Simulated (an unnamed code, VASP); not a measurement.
# Al30In10Ga10As20O39 (amorphous Al2O3 against InGaAs(110), -6 O): VASP beside the unnamed code, part 2 of 2

Wanted: the spread between two codes on one cell, functional and k mesh. Of the first pair: The structure shown is the start of the unnamed-code relaxation below; VASP solves that cell, so the two are compared at the walk's first step.

VASP 6.6.1 and the unnamed code.

So far. Step 3 (VASP: single point, PBE, start cell, pair 1): The run ends at a pressure of 0.52 GPa, with forces up to 2.0 eV/Å.

## Step 6: VASP: single point, PBE, cell relaxed in part, pair 2

Level of this step: PBE; plane waves and PAW (In_d, As, Ga_d, Al, O) (VASP).

The same cell, functional, mesh and smearing now go to VASP, with its own data sets.

The input, INCAR:

```
SYSTEM = Al30In10Ga10As20O39
PREC = Accurate
ENCUT = 600
EDIFF = 1E-06
NELM = 120
ISMEAR = -1
SIGMA = 0.025
LREAL = Auto
ALGO = Normal
GGA = PE
NBANDS = 424
LORBIT = 11
LWAVE = .FALSE.
LCHARG = .FALSE.
ISIF = 2
LASPH = .TRUE.
GGA_COMPAT = .FALSE.
EFERMI = MIDGAP
NCORE = 2
```

The input, POSCAR:

```
Al30In10Ga10As20O39
1.0
   11.9000000000      0.0000000000      0.0000000000
    0.0000000000      8.4145700000      0.0000000000
    0.0000000000      0.0000000000     19.1593400000
In As Ga Al O
10 20 10 30 39
Direct
    0.9847900000      0.0289300000      0.3799100000
    0.3444900000      0.1212400000      0.0344900000
    0.9868400000      0.0156900000      0.1611000000
    0.2279500000      0.2820100000      0.2575900000
    0.2595100000      0.7565500000      0.2745300000
    0.1943800000      0.7891700000      0.5132200000
    0.2006800000      0.3088000000      0.4843400000
    0.4985000000      0.5257300000      0.4069400000
    0.7323900000      0.8029800000      0.4680500000
    0.8583500000      0.4116000000      0.5096900000
    0.1480600000      0.9790000000      0.0561600000
    0.3990200000      0.7970700000      0.1461100000
    0.3749100000      0.2892800000      0.1544200000
    0.1227900000      0.0116600000      0.2747800000
    0.0904000000      0.5319800000      0.2433300000
    0.3525100000      0.2830300000      0.3781100000
    0.3527500000      0.7761200000      0.4079700000
    0.9871100000      0.4150400000      0.0410400000
    0.0704100000      0.0481800000      0.5072700000
    0.0586400000      0.5482200000      0.4757900000
    0.5452400000      0.9500100000      0.0676800000
    0.8277600000      0.7676700000      0.1494500000
    0.8270800000      0.2464000000      0.1856800000
    0.6024100000      0.0193600000      0.2931700000
    0.6036200000      0.5245000000      0.2810500000
    0.8638200000      0.2914400000      0.3801400000
    0.8599900000      0.7736500000      0.3562200000
    0.5930100000      0.4530600000      0.0680800000
    0.5854100000      0.0328500000      0.4976500000
    0.6528700000      0.5454000000      0.5257200000
[... 73 atom lines left out ...]
    0.7590900000      0.2650900000      0.9184600000
    0.5126500000      0.0014600000      0.8907600000
    0.1249300000      0.6042100000      0.9028700000
    0.9444500000      0.6295800000      0.6623900000
    0.9272600000      0.0792700000      0.9667000000
    0.5217900000      0.2971500000      0.9035800000
```

The input, KPOINTS:

```
Automatic mesh
0
Gamma
1 1 1
0 0 0
```

The projector-augmented-wave data sets are In_d, As, Ga_d, Al and O (PBE family, release 64).

Started as:

```
mpirun -np 8 vasp_gam
```

Output:

```text
[... set-up lines as in an earlier step ...]
 entering main loop
       N       E                     dE             d eps       ncg     rms          rms(c)
DAV:   1     0.136755382640E+05    0.13676E+05   -0.30135E+05   848   0.226E+03
DAV:   2     0.327714044479E+04   -0.10398E+05   -0.98723E+04   864   0.665E+02
DAV:   3    -0.101495194600E+03   -0.33786E+04   -0.31574E+04  1072   0.299E+02
DAV:   4    -0.674149773310E+03   -0.57265E+03   -0.55245E+03  1216   0.127E+02
[...]
DAV:  19    -0.635268295274E+03    0.15718E-06   -0.27378E-05  1064   0.170E-02    0.767E-03
DAV:  20    -0.635268296247E+03   -0.97373E-06   -0.11164E-05  1048   0.648E-03    0.579E-03
DAV:  21    -0.635268295922E+03    0.32567E-06   -0.16411E-06   640   0.373E-03
   1 F= -.63526830E+03 E0= -.63526829E+03  d E =-.180070E-04
```

Hardware: 8 MPI ranks of Intel Xeon Platinum 8259CL at 2.50GHz (Skylake/Cascade Lake), shared host.

Parts of OUTCAR (step 6):

```text
  Total       11.4300954     -1.6421520     -0.8233404     -2.9537579     -2.3927171     -0.5862286
  in kB        9.5455510     -1.3714011     -0.6875916     -2.4667552     -1.9982163     -0.4895738
  external PRESSURE =       2.4955194 kB  Pullay stress =       0.0000000 kB

 POSITION                                       TOTAL-FORCE (eV/Angst)
 -----------------------------------------------------------------------------------
     11.71900      0.24343      7.27882         0.004258      0.002915      0.008978
      4.09943      1.02018      0.66081        -0.006291      0.016023     -0.007414
[...]
2.68785      3.72244     17.32617         0.001783     -0.007522      0.010209
      8.06213      6.30192     17.64441        -0.017300     -0.011292      0.009983
     11.25407      0.66399     11.60577         0.005236      0.015374     -0.001433
      5.81958      3.99263     18.28644         0.026126      0.013934     -0.010824
      5.40415      6.83894     16.60904         0.027747     -0.000991      0.005007
      4.36944      2.87198     14.25397         0.003252      0.021712      0.007508
      1.00888      5.39197     13.50599        -0.013880      0.002027      0.004443
      4.84627      1.29071     17.17961        -0.024235     -0.003358      0.003643
      5.20661      7.69908     10.90914        -0.012568     -0.016863      0.017822
      7.58780      5.89121     14.41530        -0.002759      0.002463      0.005165
      1.41396      2.62274     15.34931        -0.013170      0.012543     -0.028078
[...]
-----------------------------------------------------------------------------------
    total drift:                                0.026072     -0.006764      0.031029

  FREE ENERGIE OF THE ION-ELECTRON SYSTEM (eV)
  ---------------------------------------------------
  free  energy   TOTEN  =      -635.2682959216 eV

  energy  without entropy=     -635.2682779146  energy(sigma->0) =     -635.26828692

[... 1 part as in an earlier step ...]

[... 2 further parts left out ...]
[key lines of the parts left out:]
E-fermi :   4.9791
```

The run ends at a pressure of 0.25 GPa, with forces up to 0.047 eV/Å.

## Step 7: Differences

What differs besides the data sets and the points named for the pairs above, as far as they apply: the data sets hold 884 valence electrons in the unnamed code (on its default PAW (the set named soft_2) files) and 684 in VASP; the cutoff is 420 eV in the unnamed code and 600 eV in VASP (PREC = Accurate, projectors in real space). Total energies have different zeros and are not compared.

The two programs side by side:

| quantity | unnamed code | VASP | difference |
| --- | --- | --- | --- |
| pressure (GPa) | 0.31 | 0.25 | +0.06 |
| gap on the k mesh (eV) | 0.562 | 0.559 | +0.003 |

The largest component of a force difference here is 27 meV/Å. A gap on the mesh is an upper bound, since the band edges may lie between its points.

## Step 8: Results

| Quantity | Value |
| --- | --- |
| r.m.s. force difference (single point, PBE, start cell, pair 1) | 2.5 % of the r.m.s. force |
| difference in gap on the k mesh (single point, PBE, cell relaxed in part, pair 2) | 0.0032 eV |
| r.m.s. force difference (single point, PBE, cell relaxed in part, pair 2) | 8.6 meV/Å |

The r.m.s. force difference is 2.5 % of the r.m.s. force (single point, PBE, start cell, pair 1), within the 3 % picked in this series as the mark of a large difference. The data sets hold unlike numbers of valence electrons (884 in the unnamed code and 684 in VASP), so part of the differences may come from the potentials. How closely two codes agree says nothing of how well the functional describes the real material.

[Lines on the potential files, build, host, timing and source positions are cut from VASP's logs without a mark.]

[Logs are printed without paths, hosts, clocks, repeated set-up lines and the standing remarks that a program may print on its own settings, such as how far it seeks lower states.]

[Hosts, paths, dates, database ids (printed as entryN), source tags and the programs' standing remarks are cut or masked in the printed files.]

[VASP runs that did not converge can be left out without a line of their own.]
